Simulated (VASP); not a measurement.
Method: PBE GGA, VASP's PBE PAW potentials (set 64) (plane waves; VASP 6.6.1).

VASP ran on this input.

**POSCAR**
```
Tl
1
    1.7300000000    -2.9964480000     0.0000000000
    1.7300000000     2.9964480000     0.0000000000
    0.0000000000     0.0000000000     5.5200000000
Tl
2
Direct
  0.3333330000   0.6666670000   0.2500000000
  0.6666670000   0.3333330000   0.7500000000
```

**INCAR**
```
ALGO = Normal
EDIFF = 1E-6
ENCUT = 400
GGA = PE
ISIF = 2
ISMEAR = -4
LASPH = T
LCHARG = F
LMAXMIX = 4
LREAL = F
LWAVE = F
NELM = 100
PREC = Accurate
SYSTEM = Tl
```

**KPOINTS**
```
Automatic
0
G
11 11 6
```

POTCAR, in this order: Tl_d (PBE.64 set). Program: vasp_std.

Unless said otherwise, spin-orbit coupling is left out, though it shifts the bands of the heavy elements here.

Predict the energy per atom (σ→0), pressure, band gap (on the k-mesh).

```yaml
energy per atom (σ→0): -2.136 eV/atom
band gap (on the k-mesh): none (metal, semimetal or under 0.01 eV)
pressure: 3.60 GPa
```

OSZICAR:
```
...
DAV:   5    -0.432433952928E+01   -0.11424E-03   -0.11424E-03  2502   0.253E-01    0.311E+00
DAV:   6    -0.428033912539E+01    0.44000E-01   -0.84469E-02  2308   0.248E+00    0.217E+00
DAV:   7    -0.427253746854E+01    0.78017E-02   -0.39521E-02  2248   0.169E+00    0.690E-01
DAV:   8    -0.427186411953E+01    0.67335E-03   -0.34503E-03  2252   0.478E-01    0.361E-02
DAV:   9    -0.427186957590E+01   -0.54564E-05   -0.19424E-05  2622   0.418E-02    0.114E-02
DAV:  10    -0.427187479519E+01   -0.52193E-05   -0.56805E-06  2235   0.219E-02    0.212E-03
DAV:  11    -0.427187505517E+01   -0.25998E-06   -0.46306E-07  1206   0.569E-03
   1 F= -.42718751E+01 E0= -.42718751E+01  d E =0.000000E+00
```

The compound is Tl in the hcp structure. The cell was not relaxed at this level. The run is one of a series of settings (ISMEAR = -4, SIGMA removed against the base run), some of them coarse on purpose.
